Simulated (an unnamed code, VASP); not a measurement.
# Cross-check of TlS4Br between VASP and the unnamed code, part 2 of 2

One calculation is typed for both programs; each brings its own data sets. How far apart do they land? The cell is generated by rule, not measured, and may not be a known phase. The cell is taken from a series of runs on this material, whose earlier steps may have relaxed, scaled, displaced or heated it; both programs get it as it stands.

VASP 6.6.1 and the unnamed code.

So far: The structure; the unnamed code: zone-centre phonons, PBEsol.

### 3. VASP: zone-centre phonons, PBEsol

Level of this step: PBEsol; plane waves and PAW (Tl_d, Br, S); invented cell (VASP).

The same cell, functional, mesh and smearing now go to VASP, with its own data sets.

Lines of VASP's logs that name or quote its potential files are left out.

Contents of INCAR:

```
SYSTEM = TlS4Br
PREC = Accurate
ENCUT = 500
EDIFF = 1E-08
NELM = 120
ISMEAR = 1
SIGMA = 0.2
LREAL = .FALSE.
ALGO = Normal
GGA = PS
NBANDS = 28
LORBIT = 11
LWAVE = .FALSE.
LCHARG = .FALSE.
ISIF = 2
IBRION = 8
LASPH = .TRUE.
GGA_COMPAT = .FALSE.
KPAR = 2
```

Contents of POSCAR:

```
TlS4Br
1.0
    0.0000000000      4.6786404278      4.6786404278
    4.6786404278      0.0000000000      4.6786404278
    4.6786404278      4.6786404278      0.0000000000
Tl Br S
1 1 4
Direct
    0.5000000000      0.5000000000      0.5000000000
    0.0000000000      0.0000000000      0.0000000000
    0.1552696917      0.1552696917      0.1552696917
    0.5341909248      0.1552696917      0.1552696917
    0.1552696917      0.1552696917      0.5341909248
    0.1552696917      0.5341909248      0.1552696917
```

Contents of KPOINTS:

```
Automatic mesh
0
Gamma
8 8 8
0 0 0
```

Potentials, in the order of the species: Tl_d, Br and S (PBE family, release 64).

Launch:

```
> mpirun -np 2 vasp_std
```

Numbers of over 12 decimals in the logs are rounded to 6 here.

Log:

```text
[banner, memory and clock lines left out]
running    2 mpi-ranks, on    1 nodes
 distrk:  each k-point on    1 cores,    2 groups
 distr:  one band on    1 cores,    1 groups

 POSCAR found type information on POSCAR TlBrS
 POSCAR found :  3 types and       6 ions
|                                                                             |
|               ----> ADVICE to this user running VASP <----                  |
|                                                                             |
|     You enforced a specific xc type in the INCAR file but a different       |
|     [... a line on the potential file left out ...]
|     I HOPE YOU KNOW WHAT YOU ARE DOING!                                     |
|                                                                             |

 LDA part: xc-table for (Slater+PW92), standard interpolation
 POSCAR, INCAR and KPOINTS ok, starting setup
 FFT: planning ... GRIDC
 FFT: planning ... GRID_SOFT
 FFT: planning ... GRID
 WAVECAR not read
 entering main loop
       N       E                     dE             d eps       ncg     rms          rms(c)
DAV:   1     0.258967063343E+03    0.25897E+03   -0.18539E+04  1624   0.128E+03
DAV:   2     0.538212487689E+01   -0.25358E+03   -0.24625E+03  2060   0.245E+02
DAV:   3    -0.175898672841E+02   -0.22972E+02   -0.22610E+02  1960   0.700E+01
DAV:   4    -0.181716110485E+02   -0.58174E+00   -0.56660E+00  2124   0.113E+01
DAV:   5    -0.181896121940E+02   -0.18001E-01   -0.17908E-01  1996   0.184E+00    0.191E+01
DAV:   6    -0.177002862071E+02    0.48933E+00   -0.11062E+00  2044   0.473E+00    0.115E+01
DAV:   7    -0.176044209374E+02    0.95865E-01   -0.50218E-01  2080   0.334E+00    0.349E+00
DAV:   8    -0.176067135197E+02   -0.22926E-02   -0.92890E-02  2028   0.144E+00    0.714E-01
DAV:   9    -0.176054107638E+02    0.13028E-02   -0.12577E-02  1884   0.678E-01    0.404E-01
DAV:  10    -0.176067936601E+02   -0.13829E-02   -0.31741E-03  2008   0.306E-01    0.246E-01
DAV:  11    -0.176071231238E+02   -0.32946E-03   -0.98985E-04  2068   0.192E-01    0.785E-02
DAV:  12    -0.176072379887E+02   -0.11486E-03   -0.17193E-04  1780   0.733E-02    0.209E-02
DAV:  13    -0.176072707160E+02   -0.32727E-04   -0.30864E-05  1900   0.325E-02    0.150E-02
DAV:  14    -0.176072712081E+02   -0.49206E-06   -0.72492E-06  1748   0.152E-02    0.794E-03
DAV:  15    -0.176072710473E+02    0.16085E-06   -0.12875E-06  2048   0.794E-03    0.192E-03
DAV:  16    -0.176072709842E+02    0.63095E-07   -0.15974E-07  1768   0.227E-03    0.955E-04
DAV:  17    -0.176072709488E+02    0.35316E-07   -0.65671E-08  1560   0.172E-03    0.243E-04
DAV:  18    -0.176072709421E+02    0.67089E-08   -0.33643E-09  1264   0.292E-04
   1 F= -.17607271E+02 E0= -.17600750E+02  d E =-.195620E-01
 Linear response reoptimize wavefunctions to high precision
DAV:   1    -0.176072709394E+02    0.27508E-08   -0.97776E-10  1204   0.159E-04
DAV:   2    -0.176072709395E+02   -0.90040E-10   -0.18050E-10  1020   0.724E-05
 Linear response DOF=           3
 Linear response progress:
  Degree of freedom:   1/  3
       N       E                     dE             d eps       ncg     rms          rms(c)
RMM:   1    -0.347085433327E+00   -0.34709E+00   -0.26241E-01  9198   0.230E+00
RMM:   2    -0.348531731537E+00   -0.14463E-02   -0.35545E-03  8420   0.298E-01    0.315E-02
RMM:   3    -0.348412807157E+00    0.11892E-03   -0.17630E-04  9626   0.562E-02    0.212E-02
RMM:   4    -0.348354593034E+00    0.58214E-04   -0.20525E-05  9485   0.176E-02    0.105E-02
RMM:   5    -0.348228446505E+00    0.12615E-03   -0.49628E-06  9612   0.101E-02    0.344E-03
RMM:   6    -0.348186361386E+00    0.42085E-04   -0.15339E-06  9427   0.532E-03    0.141E-03
RMM:   7    -0.348202355504E+00   -0.15994E-04   -0.27982E-07  8769   0.168E-03    0.467E-04
RMM:   8    -0.348211394998E+00   -0.90395E-05   -0.69902E-08  9505   0.837E-04    0.137E-04
RMM:   9    -0.348212676818E+00   -0.12818E-05   -0.10320E-08 10111   0.268E-04    0.684E-05
RMM:  10    -0.348212524140E+00    0.15268E-06   -0.10180E-08  9206   0.150E-04    0.219E-05
RMM:  11    -0.348212381461E+00    0.14268E-06   -0.96303E-09 10389   0.706E-05    0.988E-06
RMM:  12    -0.348212324050E+00    0.57410E-07   -0.60770E-09 10248   0.552E-05    0.328E-06
RMM:  13    -0.348212331474E+00   -0.74236E-08   -0.89634E-09 10613   0.457E-05    0.151E-06
 first order change of Fermi-energy   0.21104E-04
 force on displaced ion       1 direction 1 :   0.784  -0.000  -0.000
 Linear response progress:
  Degree of freedom:   2/  3
       N       E                     dE             d eps       ncg     rms          rms(c)
RMM:   1    -0.148262246446E+00   -0.14826E+00    0.77036E-02 12494   0.144E+00
RMM:   2    -0.145403526163E+00    0.28587E-02   -0.61756E-03  8083   0.330E-01    0.276E-01
RMM:   3    -0.145447000237E+00   -0.43474E-04   -0.37631E-04  8615   0.686E-02    0.148E-01
RMM:   4    -0.145316971539E+00    0.13003E-03   -0.20613E-04  8690   0.429E-02    0.104E-01
RMM:   5    -0.145338583718E+00   -0.21612E-04   -0.65792E-05  8666   0.277E-02    0.126E-02
RMM:   6    -0.145344684014E+00   -0.61003E-05   -0.60253E-06  9175   0.747E-03    0.317E-03
RMM:   7    -0.145344701000E+00   -0.16986E-07   -0.57412E-07  9392   0.201E-03    0.794E-04
RMM:   8    -0.145347051753E+00   -0.23508E-05   -0.78225E-08  9338   0.971E-04    0.261E-04
RMM:   9    -0.145347961589E+00   -0.90984E-06   -0.68886E-09  8911   0.442E-04    0.969E-05
RMM:  10    -0.145348249642E+00   -0.28805E-06   -0.34421E-08  9481   0.194E-04    0.452E-05
RMM:  11    -0.145348401806E+00   -0.15216E-06   -0.25787E-08  9768   0.853E-05    0.141E-05
RMM:  12    -0.145348396143E+00    0.56625E-08    0.10655E-07 10151   0.417E-05    0.557E-06
RMM:  13    -0.145348383481E+00    0.12662E-07    0.44210E-08  9931   0.321E-05    0.226E-06
RMM:  14    -0.145348383220E+00    0.26089E-09    0.54461E-08  9863   0.301E-05    0.871E-07
 first order change of Fermi-energy  -0.50727E-03
 force on displaced ion       2 direction 1 :  -2.215  -0.000  -0.000
 Linear response progress:
  Degree of freedom:   3/  3
       N       E                     dE             d eps       ncg     rms          rms(c)
RMM:   1    -0.115951114255E+00   -0.11595E+00   -0.35083E-02 18593   0.149E+00
RMM:   2    -0.110909522997E+00    0.50416E-02   -0.61015E-03 12600   0.327E-01    0.280E-01
RMM:   3    -0.111613530282E+00   -0.70401E-03   -0.29940E-03 12914   0.168E-01    0.216E-01
RMM:   4    -0.110713747275E+00    0.89978E-03   -0.84740E-04 12910   0.963E-02    0.111E-01
RMM:   5    -0.110930684483E+00   -0.21694E-03   -0.55008E-05 13808   0.369E-02    0.315E-02
RMM:   6    -0.110962009642E+00   -0.31325E-04   -0.37147E-06 14721   0.104E-02    0.119E-02
RMM:   7    -0.110963799998E+00   -0.17904E-05    0.70147E-07 14722   0.473E-03    0.273E-03
RMM:   8    -0.110963246501E+00    0.55350E-06   -0.12560E-06 15165   0.165E-03    0.166E-03
RMM:   9    -0.110965105277E+00   -0.18588E-05   -0.97687E-07 14754   0.121E-03    0.564E-04
RMM:  10    -0.110965899016E+00   -0.79374E-06    0.27009E-08 14586   0.591E-04    0.213E-04
RMM:  11    -0.110966068104E+00   -0.16909E-06   -0.14926E-07 14135   0.381E-04    0.609E-05
RMM:  12    -0.110966364713E+00   -0.29661E-06   -0.13131E-07 15915   0.119E-04    0.319E-05
RMM:  13    -0.110966413719E+00   -0.49006E-07    0.27423E-07 15170   0.691E-05    0.795E-06
RMM:  14    -0.110966378292E+00    0.35427E-07    0.67824E-09 16642   0.440E-05    0.355E-06
RMM:  15    -0.110966373209E+00    0.50836E-08   -0.41681E-08 15960   0.390E-05    0.196E-06
 first order change of Fermi-energy   0.48821E+00
 force on displaced ion       3 direction 1 :   2.993  -0.040  -0.040
 Linear response finished
```

OUTCAR, selected parts (step 3):

```text
ion  position               nearest neighbor table
   1  0.500  0.500  0.500-
   2  0.000  0.000  0.000-   3 2.52   4 2.52   5 2.52   6 2.52
   3  0.155  0.155  0.155-   4 2.51   5 2.51   6 2.51   2 2.52
   4  0.534  0.155  0.155-   3 2.51   5 2.51   6 2.51   2 2.52
   5  0.155  0.155  0.534-   3 2.51   4 2.51   6 2.51   2 2.52
   6  0.155  0.534  0.155-   3 2.51   4 2.51   5 2.51   2 2.52

  LATTYP: Found a face centered cubic cell.
 ALAT       =     9.3572808556

 Subroutine GETGRP returns: Found 24 space group operations
 (whereof 24 operations were pure point group operations)

The static configuration has the point symmetry T_d .

 Found     29 irreducible k-points:

   k-points           NKPTS =     29   k-points in BZ     NKDIM =     29   number of bands    NBANDS=     28

   dimension x,y,z NGX =    48 NGY =   48 NGZ =   48
   dimension x,y,z NGXF=    96 NGYF=   96 NGZF=   96

   ENCUT  =  500.0 eV  36.75 Ry    6.06 a.u.  12.06 12.06 12.06*2*pi/ulx,y,z

   NELECT =      44.0000    total number of electrons

 k-points in reciprocal lattice and weights: Automatic mesh
   0.00000000  0.00000000  0.00000000       0.002
   0.12500000  0.00000000  0.00000000       0.016
   0.25000000  0.00000000  0.00000000       0.016
   0.37500000  0.00000000  0.00000000       0.016
   0.50000000  0.00000000  0.00000000       0.008
   0.12500000  0.12500000  0.00000000       0.012
   0.25000000  0.12500000  0.00000000       0.047
   0.37500000  0.12500000  0.00000000       0.047
   0.50000000  0.12500000  0.00000000       0.047
[...]
-0.37500000  0.50000000  0.12500000       0.023
  -0.25000000  0.50000000  0.25000000       0.012

 average (electrostatic) potential at core
       1 -87.9111       2 -65.4573       3 -90.4079       4 -90.4079       5 -90.4079
       6 -90.4079

  Total       -0.0121651     -0.0121651     -0.0121651      0.0000000      0.0000000      0.0000000
  in kB       -0.0951566     -0.0951566     -0.0951566      0.0000000      0.0000000      0.0000000
  external PRESSURE =      -0.0951566 kB  Pullay stress =       0.0000000 kB

  energy-cutoff  :      500.00
  volume of cell :      204.83
      direct lattice vectors                 reciprocal lattice vectors
     0.000000000  4.678640428  4.678640428    -0.106868653  0.106868653  0.106868653
[...]
0.00000      0.00000      0.00000         0.000000      0.000000      0.000000
      1.45290      1.45290      1.45290         0.007952      0.007952      0.007952
      1.45290      3.22574      3.22574         0.007952     -0.007952     -0.007952
      3.22574      3.22574      1.45290        -0.007952     -0.007952      0.007952
      3.22574      1.45290      3.22574        -0.007952      0.007952     -0.007952
 -----------------------------------------------------------------------------------
    total drift:                                0.000001      0.000001      0.000001

 Eigenvectors and eigenvalues of the dynamical matrix
 ----------------------------------------------------

   1 f  =    9.482861 THz    59.582573 2PiTHz  316.314194 cm-1    39.217944 meV
             X         Y         Z           dx          dy          dz
      4.678640  4.678640  4.678640    -0.000000    0.000000   -0.000000
      0.000000  0.000000  0.000000     0.000000   -0.000000   -0.000000
      1.452902  1.452902  1.452902     0.288675    0.288675    0.288675
      1.452902  3.225738  3.225738     0.288675   -0.288675   -0.288675
      3.225738  3.225738  1.452902    -0.288675   -0.288675    0.288675
      3.225738  1.452902  3.225738    -0.288675    0.288675   -0.288675

   2 f  =    3.535085 THz    22.211595 2PiTHz  117.917749 cm-1    14.619931 meV
             X         Y         Z           dx          dy          dz
      4.678640  4.678640  4.678640    -0.065294    0.055848   -0.025321
      0.000000  0.000000  0.000000     0.602482   -0.515323    0.233644
      1.452902  1.452902  1.452902    -0.212970    0.218686   -0.070538
      1.452902  3.225738  3.225738    -0.178399    0.144741   -0.144483
      3.225738  3.225738  1.452902    -0.241646    0.190010   -0.081236
      3.225738  1.452902  3.225738    -0.149723    0.116065   -0.007291

   3 f  =    3.535085 THz    22.211595 2PiTHz  117.917749 cm-1    14.619931 meV
             X         Y         Z           dx          dy          dz
      4.678640  4.678640  4.678640     0.019617   -0.016020   -0.085919
      0.000000  0.000000  0.000000    -0.181010    0.147820    0.792790
      1.452902  1.452902  1.452902     0.116514   -0.010468   -0.259533
      1.452902  3.225738  3.225738     0.001069    0.011748   -0.237317
      3.225738  3.225738  1.452902     0.019212   -0.107771   -0.255460
      3.225738  1.452902  3.225738     0.098372   -0.085555   -0.277676

   4 f  =    3.535085 THz    22.211595 2PiTHz  117.917749 cm-1    14.619931 meV
             X         Y         Z           dx          dy          dz
      4.678640  4.678640  4.678640    -0.058098   -0.068175   -0.000553
      0.000000  0.000000  0.000000     0.536081    0.629065    0.005106
      1.452902  1.452902  1.452902    -0.135201   -0.171108    0.069843
      1.452902  3.225738  3.225738    -0.213035   -0.236903    0.004048
      3.225738  3.225738  1.452902    -0.135827   -0.171734   -0.073160
      3.225738  1.452902  3.225738    -0.212408   -0.237530   -0.007364

   5 f  =    0.012002 THz     0.075409 2PiTHz    0.400335 cm-1     0.049635 meV
             X         Y         Z           dx          dy          dz
      4.678640  4.678640  4.678640     0.667236   -0.081126   -0.223903
      0.000000  0.000000  0.000000     0.411368   -0.050016   -0.138042
      1.452902  1.452902  1.452902     0.260960   -0.031615   -0.087435
      1.452902  3.225738  3.225738     0.261130   -0.031988   -0.087807
      3.225738  3.225738  1.452902     0.261085   -0.031490   -0.087762
      3.225738  1.452902  3.225738     0.261005   -0.031863   -0.087390

   6 f  =    0.012002 THz     0.075409 2PiTHz    0.400335 cm-1     0.049635 meV
             X         Y         Z           dx          dy          dz
      4.678640  4.678640  4.678640     0.004921   -0.661248    0.254252
      0.000000  0.000000  0.000000     0.003034   -0.407676    0.156753
      1.452902  1.452902  1.452902     0.001812   -0.258630    0.099289
      1.452902  3.225738  3.225738     0.002039   -0.258633    0.099286
      3.225738  3.225738  1.452902     0.001670   -0.258772    0.099655
      3.225738  1.452902  3.225738     0.002181   -0.258775    0.099658

   7 f  =    0.012002 THz     0.075409 2PiTHz    0.400335 cm-1     0.049635 meV
             X         Y         Z           dx          dy          dz
      4.678640  4.678640  4.678640    -0.238096   -0.241013   -0.622206
      0.000000  0.000000  0.000000    -0.146792   -0.148590   -0.383606
      1.452902  1.452902  1.452902    -0.093392   -0.094532   -0.243562
      1.452902  3.225738  3.225738    -0.092910   -0.094400   -0.243429
      3.225738  3.225738  1.452902    -0.093045   -0.094185   -0.243295
      3.225738  1.452902  3.225738    -0.093258   -0.094052   -0.243427

   8 f/i=    1.330866 THz     8.362078 2PiTHz   44.392915 cm-1     5.504018 meV
             X         Y         Z           dx          dy          dz
      4.678640  4.678640  4.678640    -0.013104    0.024454   -0.698040
      0.000000  0.000000  0.000000     0.006157   -0.011490    0.327986
      1.452902  1.452902  1.452902     0.021603    0.005430    0.316549
      1.452902  3.225738  3.225738    -0.009708    0.004821    0.315940
      3.225738  3.225738  1.452902    -0.010845   -0.027018    0.317077
      3.225738  1.452902  3.225738     0.022740   -0.027627    0.317686

   9 f/i=    1.330866 THz     8.362078 2PiTHz   44.392915 cm-1     5.504018 meV
             X         Y         Z           dx          dy          dz
      4.678640  4.678640  4.678640     0.486170    0.501595    0.008445
      0.000000  0.000000  0.000000    -0.228435   -0.235683   -0.003968
      1.452902  1.452902  1.452902    -0.232508   -0.239150   -0.026791
      1.452902  3.225738  3.225738    -0.208799   -0.216551   -0.004192
      3.225738  3.225738  1.452902    -0.232115   -0.238758    0.019125
      3.225738  1.452902  3.225738    -0.209192   -0.216159   -0.003475

  10 f/i=    1.330866 THz     8.362078 2PiTHz   44.392915 cm-1     5.504018 meV
             X         Y         Z           dx          dy          dz
      4.678640  4.678640  4.678640    -0.501495    0.485628    0.026427
      0.000000  0.000000  0.000000     0.235636   -0.228180   -0.012417
      1.452902  1.452902  1.452902     0.215708   -0.209366   -0.011625
      1.452902  3.225738  3.225738     0.239510   -0.232677   -0.034937
      3.225738  3.225738  1.452902     0.216936   -0.208137   -0.012363
      3.225738  1.452902  3.225738     0.238282   -0.231449    0.010949

  11 f/i=    2.796302 THz    17.569685 2PiTHz   93.274604 cm-1    11.564572 meV
             X         Y         Z           dx          dy          dz
      4.678640  4.678640  4.678640    -0.000000   -0.000000    0.000000
      0.000000  0.000000  0.000000     0.000000    0.000000    0.000000
      1.452902  1.452902  1.452902    -0.284375   -0.196099    0.480474
      1.452902  3.225738  3.225738     0.284375    0.149917    0.134457
      3.225738  3.225738  1.452902    -0.330556   -0.149917   -0.480474
      3.225738  1.452902  3.225738     0.330556    0.196099   -0.134457

  12 f/i=    2.796302 THz    17.569685 2PiTHz   93.274604 cm-1    11.564572 meV
             X         Y         Z           dx          dy          dz
      4.678640  4.678640  4.678640    -0.000000    0.000000   -0.000000
      0.000000  0.000000  0.000000     0.000000   -0.000000    0.000000
      1.452902  1.452902  1.452902    -0.182355    0.316299   -0.133944
      1.452902  3.225738  3.225738     0.182355   -0.299219    0.481573
      3.225738  3.225738  1.452902    -0.165274    0.299219    0.133944
      3.225738  1.452902  3.225738     0.165274   -0.316299   -0.481573

  13 f/i=    2.796302 THz    17.569685 2PiTHz   93.274604 cm-1    11.564572 meV
             X         Y         Z           dx          dy          dz
      4.678640  4.678640  4.678640    -0.000000    0.000000    0.000000
      0.000000  0.000000  0.000000    -0.000000   -0.000000   -0.000000
      1.452902  1.452902  1.452902    -0.368616    0.333916    0.034700
      1.452902  3.225738  3.225738     0.368616    0.371474   -0.002858
      3.225738  3.225738  1.452902     0.336774   -0.371474   -0.034700
      3.225738  1.452902  3.225738    -0.336774   -0.333916    0.002858
    [... 43 further lines ...]
      3.225738  3.225738  1.452902     0.409830    0.425014   -0.187575
      3.225738  1.452902  3.225738    -0.397351    0.243810   -0.006371

 ELASTIC MODULI CONTR FROM IONIC RELAXATION (kBar)
 Direction    XX          YY          ZZ          XY          YZ          ZX
 --------------------------------------------------------------------------------
 XX         -48.9923    -48.9923    -48.9923     -0.0000     -0.0000      0.0000
 YY         -48.9923    -48.9923    -48.9923      0.0000     -0.0000     -0.0000
 ZZ         -48.9923    -48.9923    -48.9923      0.0000     -0.0000      0.0000
 XY          -0.0000      0.0000      0.0000   -255.2989      0.0000     -0.0000
 YZ          -0.0000     -0.0000     -0.0000      0.0000   -255.2989      0.0000
 ZX           0.0000     -0.0000      0.0000     -0.0000      0.0000   -255.2989
 --------------------------------------------------------------------------------
```

Energies printed during the response cycles are not total energies of the cell.

### 4. Side by side

Known differences besides the potentials themselves: VASP's run holds the zone centre alone; the cutoff is 420 eV in the unnamed code and 500 eV in VASP; the unnamed code makes its cores anew for this functional, VASP keeps those of its PBE data sets. Total energies have different zeros and are not compared.

Both answers:

| quantity | unnamed code | VASP | difference |
| --- | --- | --- | --- |
| optical mode 1 to 3 (imaginary, printed as negative) (cm⁻¹) | -306.4 | -308.8 | +2.4 |
| optical mode 4 to 5 (imaginary, printed as negative) (cm⁻¹) | -233.4 | -233.3 | -0.1 |
| optical mode 6 to 8 (imaginary, printed as negative) (cm⁻¹) | -93.4 | -93.3 | -0.1 |
| optical mode 9 to 11 (imaginary, printed as negative) (cm⁻¹) | -44.7 | -44.4 | -0.3 |
| optical mode 12 to 14 (cm⁻¹) | 117.5 | 117.9 | -0.35 % |
| optical mode 15 (cm⁻¹) | 320.1 | 316.3 | +1.21 % |

Modes are paired by rising frequency, not by their patterns, so a pair may set unlike modes beside each other; they are those without the splitting of longitudinal modes.

### 5. Summary of results

```
r.m.s. difference of the optical zone-centre modes, each program's sorted by frequency (zone-centre phonons, PBEsol) : 1.5 cm⁻¹
difference in optical mode 15 (zone-centre phonons, PBEsol)                                                          : +1.2 %
```

In words: The r.m.s. difference of the optical zone-centre modes, each program's sorted by frequency is 1.5 cm⁻¹ (zone-centre phonons, PBEsol). Among the rows given in per cent, the largest difference of the zone-centre phonons, PBEsol pair is in optical mode 15, +1.2 %. How closely two codes agree says nothing of how well the functional describes the real material.

[Lines on the potential files, build, host, timing and source positions are cut from VASP's logs without a mark.]

[Logs are printed without paths, hosts, clocks, repeated set-up lines and the standing remarks that a program may print on its own settings, such as how far it seeks lower states.]

[Hosts, paths, dates, database ids (printed as entryN), source tags and the programs' standing remarks are cut or masked in the printed files.]

[VASP runs that did not converge can be left out without a line of their own.]
